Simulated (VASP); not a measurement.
Write the native input for VASP 6.6.1 that does the following.

```yaml
Task: single point
Functional: PBE
Potentials_or_basis: VASP PAW PBE potentials, release 64 (Br, N, Hf_pv)
Cutoff: 520 eV
k_mesh: 4 × 4 × 1
Occupations: fermi-dirac, width 0.1 eV
Spin: no spin polarisation
Dipole_correction: no
Further_INCAR_settings: ALGO = Fast; EDIFF = 1e-06; NBANDS = 56
```

The structure of HfBrN lies in POSCAR:

```
HfBrN
1.0
    4.1596900000      0.0000000000      0.0000000000
    0.0005600000      3.6009330000      0.0000000000
    0.0000000000      0.0000000000     29.9539776800
Br N Hf
4 4 4
Direct
    0.2044036445      0.2896496547      0.4480160246
    0.1523118497      0.1462890312      0.7468681535
    0.8172431039      0.6786305105      0.2530365109
    0.6647006453      0.8167369401      0.5495922503
    0.3021042849      0.2961199223      0.3407382855
    0.2472210144      0.2164619558      0.6387251538
    0.7845217702      0.7975671861      0.3596814124
    0.7500411567      0.7166087234      0.6587087435
    0.2624059490      0.7957104450      0.3758396671
    0.2508487148      0.7091239965      0.6780055129
    0.7475425562      0.3280438709      0.3240211402
    0.7748863182      0.2216628302      0.6236492261
```

The cell was built by a generator and needn't be a form met in nature.

The input as run:

INCAR

```
ALGO = Fast
EDIFF = 1E-6
ENCUT = 520
GGA = PE
ISIF = 2
ISMEAR = -1
LASPH = True
LCHARG = True
LELF = True
LREAL = False
LVHAR = True
LWAVE = False
NBANDS = 56
NELM = 100
PREC = Accurate
SIGMA = 0.1
```

KPOINTS

```
k-points
0
Gamma
  4 4 1
```

Potentials or basis: VASP PAW PBE potentials, release 64 (Br, N, Hf_pv).

Run with:

```console
$ cat potpaw_PBE.64/Br/POTCAR potpaw_PBE.64/N/POTCAR potpaw_PBE.64/Hf_pv/POTCAR > POTCAR
$ mpirun -np 1 vasp_std > vasp.out
```

It gave:

```
Largest force          : 3.616 eV/Å
Band gap on the k mesh : 1.97 eV, direct
```

Caveat: the k mesh is coarse (spacing up to 0.44 Å⁻¹), so the values aren't converged; spin-orbit coupling is left out, which moves the levels of the heavy elements.

Run time: 4.8 min on 1 thread of Intel(R) Xeon(R) 6975P-C (Granite Rapids), on a shared host, peak memory 0.6 GiB.
